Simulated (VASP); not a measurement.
# NaLu3 (Pm-3m) in VASP: further runs

The runs below take NaLu3 through single point, relaxation of volume and atoms at fixed shape, with PBEsol.

All numbers are computed with VASP 6.6.1; they aren't measurements. Logs are shortened: lines on timing, memory, paths and dates and some standing lists are left out, and cuts for length are marked.

## (1) The cell of the first run

It takes space group Pm-3m (No. 221, cubic). Conventional cell: a = 4.839 Å, b = 4.839 Å, c = 4.839 Å, α = 90.00°, β = 90.00°, γ = 90.00°. Within 4.5 Å of Lu (site symmetry 4/mmm) lie 8 Lu at 3.42 Å and 4 Na at 3.42 Å. Within 4.5 Å of Na (site symmetry m-3m) lie 12 Lu at 3.42 Å.

## (2) Single point, PBEsol

Input file INCAR:

```
  ALGO = Normal
  EDIFF = 1E-7
  ENCUT = 520
  GGA = PS
  ISIF = 2
  ISMEAR = 1
  LASPH = True
  LCHARG = False
  LREAL = False
  LWAVE = False
  NBANDS = 49
  NELM = 60
  PREC = Accurate
  SIGMA = 0.1
```

Input file KPOINTS:

```
k-points
0
Gamma
  5 5 5
```

Input file POSCAR:

```
NaLu3
1.0
    4.8393801794      0.0000000000      0.0000000000
    0.0000000000      4.8393801794      0.0000000000
    0.0000000000      0.0000000000      4.8393801794
Lu Na
3 1
Direct
    0.0000000000      0.0000000000      0.0000000000
    0.0000000000      0.5000000000      0.5000000000
    0.5000000000      0.0000000000      0.5000000000
    0.5000000000      0.5000000000      0.0000000000
```

Potentials or basis: VASP PAW PBE potentials, release 64 (Lu, Na_pv).

The run is started by

```console
$ cat potpaw_PBE.64/Lu/POTCAR potpaw_PBE.64/Na_pv/POTCAR > POTCAR
$ mpirun -np 1 vasp_std > vasp.out
```

OUTCAR:

```text
EDIFF = 1E-7
   ENCUT = 520
   GGA = PS
   ISIF = 2
   ISMEAR = 1
   LASPH = True
   LREAL = False
   NELM = 60
   PREC = Accurate

 ion  position               nearest neighbor table
   1  0.000  0.000  0.000-   2 3.42   3 3.42   2 3.42   3 3.42   2 3.42   2 3.42   3 3.42   3 3.42

   2  0.000  0.500  0.500-   1 3.42   3 3.42   1 3.42   1 3.42   3 3.42   1 3.42   3 3.42   3 3.42

   3  0.500  0.000  0.500-   1 3.42   2 3.42   1 3.42   2 3.42   1 3.42   2 3.42   1 3.42   2 3.42

   4  0.500  0.500  0.000-

  LATTYP: Found a simple cubic cell.
 ALAT       =     4.8393801794

  Lattice vectors:

 A1 = (   4.8393801794,   0.0000000000,   0.0000000000)
 A2 = (   0.0000000000,   4.8393801794,   0.0000000000)
 A3 = (   0.0000000000,   0.0000000000,   4.8393801794)

Analysis of symmetry for initial positions (statically):
=====================================================================
 Subroutine PRICEL returns:
 Original cell was already a primitive cell.

 Routine SETGRP: Setting up the symmetry group for a
 simple cubic supercell.

 Subroutine GETGRP returns: Found 48 space group operations
 (whereof 16 operations were pure point group operations)
 out of a pool of 48 trial point group operations.

The static configuration has the point symmetry D_4h.
 The point group associated with its full space group is O_h .

Analysis of symmetry for dynamics (positions and initial velocities):
=====================================================================
 Subroutine PRICEL returns:
 Original cell was already a primitive cell.

 Routine SETGRP: Setting up the symmetry group for a
 simple cubic supercell.

 Subroutine GETGRP returns: Found 48 space group operations
 (whereof 16 operations were pure point group operations)
 out of a pool of 48 trial point group operations.

The dynamic configuration has the point symmetry D_4h.
 The point group associated with its full space group is O_h .

 Subroutine INISYM returns: Found 48 space group operations
 (whereof 16 operations are pure point group operations),
 and found     1 'primitive' translations

----------------------------------------------------------------------------------------

                                     Primitive cell

  volume of cell :     113.3364

  direct lattice vectors                    reciprocal lattice vectors
     4.839380179  0.000000000  0.000000000     0.206638033  0.000000000  0.000000000
     0.000000000  4.839380179  0.000000000     0.000000000  0.206638033  0.000000000
     0.000000000  0.000000000  4.839380179     0.000000000  0.000000000  0.206638033

  length of vectors
     4.839380179  4.839380179  4.839380179     0.206638033  0.206638033  0.206638033

  position of ions in fractional coordinates (direct lattice)
     0.000000000  0.000000000  0.000000000
     0.000000000  0.500000000  0.500000000
     0.500000000  0.000000000  0.500000000
     0.500000000  0.500000000  0.000000000

  ion indices of the primitive-cell ions
   primitive index   ion index
                 1           1
                 2           2
                 3           3
                 4           4

----------------------------------------------------------------------------------------

 KPOINTS: k-points

Automatic generation of k-mesh.
 Grid dimensions read from file:
 generate k-points for:    5    5    5

 Generating k-lattice:

  Cartesian coordinates                     Fractional coordinates (reciprocal lattice)
     0.041327607  0.000000000  0.000000000     0.200000000  0.000000000  0.000000000
     0.000000000  0.041327607  0.000000000     0.000000000  0.200000000  0.000000000
     0.000000000  0.000000000  0.041327607     0.000000000  0.000000000  0.200000000

  Length of vectors
     0.041327607  0.041327607  0.041327607

  Shift w.r.t. Gamma in fractional coordinates (k-lattice)
     0.000000000  0.000000000  0.000000000

 Subroutine IBZKPT returns following result:
 ===========================================

 Found     10 irreducible k-points:

 Following reciprocal coordinates:
            Coordinates               Weight
  0.000000  0.000000  0.000000      1.000000
  0.200000  0.000000  0.000000      6.000000
  0.400000  0.000000  0.000000      6.000000
  0.200000  0.200000  0.000000     12.000000
  0.400000  0.200000  0.000000     24.000000
  0.400000  0.400000  0.000000     12.000000
  0.200000  0.200000  0.200000      8.000000
  0.400000  0.200000  0.200000     24.000000
  0.400000  0.400000  0.200000     24.000000
  0.400000  0.400000  0.400000      8.000000
   k-points           NKPTS =     10   k-points in BZ     NKDIM =     10   number of bands    NBANDS=     49
   number of dos      NEDOS =    301   number of ions     NIONS =      4
   total plane-waves  NPLWV =  46656
   dimension x,y,z NGX =    36 NGY =   36 NGZ =   36
   dimension x,y,z NGXF=    72 NGYF=   72 NGZF=   72
   ions per type =               3   1
   NGX,Y,Z   is equivalent  to a cutoff of  12.37, 12.37, 12.37 a.u.
   NGXF,Y,Z  is equivalent  to a cutoff of  24.73, 24.73, 24.73 a.u.
 SYSTEM =  unknown system
   PREC   = accura    normal or accurate (medium, high low for compatibility)
   ISTART =      0    job   : 0-new  1-cont  2-samecut
   ICHARG =      2    charge: 1-file 2-atom 10-const
   ISPIN  =      1    spin polarized calculation?
   LNONCOLLINEAR =      F non collinear calculations
   LSORBIT =      F    spin-orbit coupling
   LASPH  =      T    aspherical Exc in radial PAW
   ENCUT  =  520.0 eV  38.22 Ry    6.18 a.u.   9.00  9.00  9.00*2*pi/ulx,y,z
   NELM   =     60;   NELMIN=  2; NELMDL= -5     # of ELM steps
   EDIFF  = 0.1E-06   stopping-criterion for ELM
   LREAL  =      F    real-space projection
   EDIFFG = 0.1E-05   stopping-criterion for IOM
   NSW    =      0    number of steps for IOM
   IBRION =     -1    ionic relax: 0-MD 1-quasi-New 2-CG
   NFREE  =      0    steps in history (QN), initial steepest desc. (CG)
   ISIF   =      2    stress and relaxation
   ISYM   =      2    0-nonsym 1-usesym 2-fastsym
   POTIM  = 0.5000    time-step for ionic-motion
   TEBEG  =    0.0;   TEEND  =   0.0 temperature during run
   PSTRESS=    0.0 pullay stress
   NELECT =      82.0000    total number of electrons
   NUPDOWN=      -1.0000    fix difference up-down
   EMIN   =  10.00;   EMAX   =-10.00  energy-range for DOS
   EFERMI =   0.00;   METHOD = LEGACY
   ISMEAR =     1;   SIGMA  =   0.10  broadening in eV -4-tet -1-fermi 0-gaus
   EFERMI_NEDOS =   21; number of points for ismear=-14 and -15
   IALGO  =     38    algorithm
   IMIX   =      4    mixing-type and parameters
     AMIX     =   0.40;   BMIX     =  1.00
     AMIX_MAG =   1.60;   BMIX_MAG =  1.00
  volume/ion in A,a.u.               =      28.33       191.21
  Fermi-wavevector in a.u.,A,eV,Ry     =   1.469681  2.777294 29.388065  2.159962
  Thomas-Fermi vector in A             =   2.585029
   LORBIT       =      0    0 simple, 1 ext, 2 COOP (PROOUT), +10 PAW based schemes
   GGA     = PS    functional components
   LHFCALC =     F    Hartree Fock is set to
   AEXX    =    0.0000 exact exchange contribution
   IVDW    =     0    specifies the selected vdW correction
   LEPSILON=     F    determine dielectric tensor
   LRPA    =     F    only Hartree local field effects (RPA)
 non-spin polarized calculation
 Methfessel and Paxton  Order N= 1 SIGMA  =   0.10
  energy-cutoff  :      520.00
  volume of cell :      113.34
 maximum number of plane-waves:      3070
 NGX is ok and might be reduce to    36
   NGX = 17   NGY = 17   NGZ = 17

 number of electron      82.0000044 magnetization

 Free energy of the ion-electron system (eV)
  ---------------------------------------------------
  ext. energy  EPLUGINS =         0.00000000
  ---------------------------------------------------
  free energy    TOTEN  =       -14.68551832 eV

  energy without entropy =      -14.68364290  energy(sigma->0) =      -14.68489318

 E-fermi :   2.0374     XC(G=0): -10.0817

 val. band max:        2.0291288157   @ k =   0.4000   0.2000   0.0000
 cond. band min:       2.0953485150   @ k =   0.4000   0.0000   0.0000
 fundamental gap:      0.0662196992
 Fermi energy:         2.0373962484

 k-point     1 :       0.0000    0.0000    0.0000
  band No.  band energies     occupation
      1     -54.5283      2.00000
      2     -54.4953      2.00000
      3     -54.4953      2.00000
      4     -25.3416      2.00000
      5     -25.3416      2.00000
      6     -25.3416      2.00000
[... 41 lines left out ...]
     48       5.2925      0.00000
     49       5.2925      0.00000

 k-point     2 :       0.2000    0.0000    0.0000
  band No.  band energies     occupation
      1     -54.5255      2.00000
      2     -54.4980      2.00000
      3     -54.4953      2.00000
      4     -25.3226      2.00000
      5     -25.3226      2.00000
      6     -25.3124      2.00000
[... 41 lines left out ...]
     48       5.5039      0.00000
     49       5.5040      0.00000

 k-point     3 :       0.4000    0.0000    0.0000
  band No.  band energies     occupation
      1     -54.5191      2.00000
      2     -54.5045      2.00000
      3     -54.4952      2.00000
      4     -25.2821      2.00000
      5     -25.2821      2.00000
      6     -25.2415      2.00000
[... 41 lines left out ...]
     48       4.8029      0.00000
     49       5.2427      0.00000

 k-point     4 :       0.2000    0.2000    0.0000
  band No.  band energies     occupation
      1     -54.5230      2.00000
      2     -54.4991      2.00000
      3     -54.4968      2.00000
      4     -25.3316      2.00000
      5     -25.3031      2.00000
      6     -25.2689      2.00000
[... 41 lines left out ...]
     48       5.5117      0.00000
     49       5.5859      0.00000

 k-point     5 :       0.4000    0.2000    0.0000
  band No.  band energies     occupation
      1     -54.5169      2.00000
      2     -54.5045      2.00000
      3     -54.4973      2.00000
      4     -25.3023      2.00000
      5     -25.2609      2.00000
      6     -25.2490      2.00000
[... 41 lines left out ...]
     48       4.7415      0.00000
     49       5.4040      0.00000

 k-point     6 :       0.4000    0.4000    0.0000
  band No.  band energies     occupation
      1     -54.5116      2.00000
      2     -54.5052      2.00000
      3     -54.5019      2.00000
      4     -25.3299      2.00000
      5     -25.2613      2.00000
      6     -25.2123      2.00000
[... 41 lines left out ...]
     48       4.7218      0.00000
     49       5.0976      0.00000

 k-point     7 :       0.2000    0.2000    0.2000
  band No.  band energies     occupation
      1     -54.5207      2.00000
      2     -54.4990      2.00000
      3     -54.4990      2.00000
      4     -25.3500      2.00000
      5     -25.2681      2.00000
      6     -25.2681      2.00000
[... 41 lines left out ...]
     48       5.4894      0.00000
     49       5.4896      0.00000

 k-point     8 :       0.4000    0.2000    0.2000
  band No.  band energies     occupation
      1     -54.5152      2.00000
      2     -54.5045      2.00000
      3     -54.4990      2.00000
      4     -25.3317      2.00000
      5     -25.2725      2.00000
      6     -25.2682      2.00000
[... 41 lines left out ...]
     48       5.1151      0.00000
     49       5.1729      0.00000

 k-point     9 :       0.4000    0.4000    0.2000
  band No.  band energies     occupation
      1     -54.5107      2.00000
      2     -54.5052      2.00000
      3     -54.5028      2.00000
      4     -25.3422      2.00000
      5     -25.3189      2.00000
      6     -25.2737      2.00000
[... 41 lines left out ...]
     48       4.5939      0.00000
     49       5.0725      0.00000

 k-point    10 :       0.4000    0.4000    0.4000
  band No.  band energies     occupation
      1     -54.5083      2.00000
      2     -54.5051      2.00000
      3     -54.5051      2.00000
      4     -25.3866      2.00000
      5     -25.3262      2.00000
      6     -25.3262      2.00000
[... 41 lines left out ...]
     48       4.8908      0.00000
     49       5.0856      0.00000

------------------------ aborting loop because EDIFF is reached ----------------------------------------

  FORCE on cell =-STRESS in cart. coord.  units (eV):
  Direction    XX          YY          ZZ          XY          YZ          ZX
  --------------------------------------------------------------------------------------
  -------------------------------------------------------------------------------------
  Total        0.0476889      0.0476889      0.0476889     -0.0000000     -0.0000000      0.0000000
  in kB        0.6741540      0.6741540      0.6741540     -0.0000000     -0.0000000      0.0000000
  external PRESSURE =       0.6741540 kB  Pullay stress =       0.0000000 kB

 VOLUME and BASIS-vectors are now :
 -----------------------------------------------------------------------------
  energy-cutoff  :      520.00
  volume of cell :      113.34
      direct lattice vectors                 reciprocal lattice vectors
     4.839380179  0.000000000  0.000000000     0.206638033  0.000000000  0.000000000
     0.000000000  4.839380179  0.000000000     0.000000000  0.206638033  0.000000000
     0.000000000  0.000000000  4.839380179     0.000000000  0.000000000  0.206638033

 POSITION                                       TOTAL-FORCE (eV/Angst)
 -----------------------------------------------------------------------------------
      0.00000      0.00000      0.00000         0.000000      0.000000      0.000000
      0.00000      2.41969      2.41969         0.000000      0.000000      0.000000
      2.41969      0.00000      2.41969         0.000000      0.000000      0.000000
      2.41969      2.41969      0.00000         0.000000      0.000000      0.000000
 -----------------------------------------------------------------------------------
    total drift:                                0.000000      0.000000      0.000000

  FREE ENERGIE OF THE ION-ELECTRON SYSTEM (eV)
  ---------------------------------------------------
  free  energy   TOTEN  =       -14.6855183153 eV

  energy  without entropy=      -14.6836429012  energy(sigma->0) =      -14.68489318
```

Run time: 96 s. Hardware: 1 thread of Oxide Virtual Turin-like, shared host; peak memory 0.19 GiB.

Results:

```yaml
Free_energy: -14.6855 eV
Pressure: 0.1 GPa
Band_gap_on_the_k_mesh: zero (bands 41 and 42 overlap by 0.46 eV)
```

Levels at points of the mesh, in eV from the Fermi level:
| k point | band 39 | band 40 | band 41 | band 42 | band 43 | band 44 |
| --- | --- | --- | --- | --- | --- | --- |
| (0.00, 0.00, 0.00) | -1.22 | -1.22 | -0.34 | -0.34 | -0.34 | 1.90 |

Caveat: the PAW data sets were made with another functional, which shifts forces and pressure a little; spin-orbit coupling is left out, which moves the levels of the heavy elements.

## (3) Relaxation of volume and atoms at fixed shape, PBEsol

This run uses another cell than the first one, of 31.67 Å³/atom.

Input file INCAR:

```
ALGO = Normal
EDIFF = 1E-6
EDIFFG = -0.02
ENCUT = 600
GGA = PS
IBRION = 2
ISIF = 8
ISMEAR = 1
LASPH = T
LCHARG = F
LREAL = F
LWAVE = F
NELM = 80
NSW = 80
PREC = Accurate
SIGMA = 0.1
```

KPOINTS is that of step 2.

Input file POSCAR:

```
NaLu3
1.0
    5.0225000000      0.0000000000      0.0000000000
    0.0000000000      5.0225000000      0.0000000000
    0.0000000000      0.0000000000      5.0225000000
Lu Na
3 1
Direct
    0.0000000000      0.0000000000      0.0000000000
    0.0000000000      0.5000000000      0.5000000000
    0.5000000000      0.0000000000      0.5000000000
    0.5000000000      0.5000000000      0.0000000000
```

Potentials or basis: VASP PAW PBE potentials, release 64 (Lu, Na_pv).

The run is started by

```console
$ cat potpaw_PBE.64/Lu/POTCAR potpaw_PBE.64/Na_pv/POTCAR > POTCAR
$ mpirun -np 1 vasp_std > vasp.out
```

Wall time 6.7 min (1 thread of Oxide Virtual Turin-like, shared host); peak memory 0.24 GiB.

The run converged. Its results:

```yaml
Free_energy: -14.6891 eV
Relaxed_volume: 28.36 Å³/atom
Relaxed_cell: a = 4.841 Å, b = 4.841 Å, c = 4.841 Å, α = 90.00°, β = 90.00°, γ = 90.00°
Space_group_after_relaxing_to_0.1_Å: Pm-3m (No. 221)
Energy_gained_by_relaxing: 33.1 meV/atom
Ionic_steps: 4
Pressure_after_relaxing: 0.1 GPa
Band_gap_on_the_k_mesh: zero (bands 41 and 42 overlap by 0.46 eV)
```

Step by step:
```csv
step,energy change (eV),largest force (eV/Å),pressure (GPa),volume (Å³)
1,0.0000,0.0000,-2.98,126.70
2,-0.1266,0.0000,-0.98,116.19
3,-0.1191,0.0000,1.31,110.05
4,-0.1324,0.0000,0.07,113.46
```

Final structure:
```cif
data_structure
_symmetry_space_group_name_H-M 'P 1'
_symmetry_Int_Tables_number 1
_cell_length_a 4.8411
_cell_length_b 4.8411
_cell_length_c 4.8411
_cell_angle_alpha 90.000
_cell_angle_beta 90.000
_cell_angle_gamma 90.000
_cell_volume 113.46
loop_
_atom_site_label
_atom_site_type_symbol
_atom_site_fract_x
_atom_site_fract_y
_atom_site_fract_z
_atom_site_occupancy
Lu1 Lu 0.00000 0.00000 0.00000 1
Lu2 Lu 0.00000 0.50000 0.50000 1
Lu3 Lu 0.50000 0.00000 0.50000 1
Na1 Na 0.50000 0.50000 0.00000 1
```

Levels at points of the mesh, in eV from the Fermi level:
| k point | band 38 | band 39 | band 40 | band 41 | band 42 | band 43 | band 44 | band 45 |
| --- | --- | --- | --- | --- | --- | --- | --- | --- |
| (0.00, 0.00, 0.00) | -1.97 | -1.22 | -1.22 | -0.34 | -0.34 | -0.34 | 1.89 | 1.89 |

Caveat: the PAW data sets were made with another functional, which shifts forces and pressure a little; spin-orbit coupling is left out, which moves the levels of the heavy elements.

The gap in the log of VASP goes by the Fermi energy; the results here count the filled bands.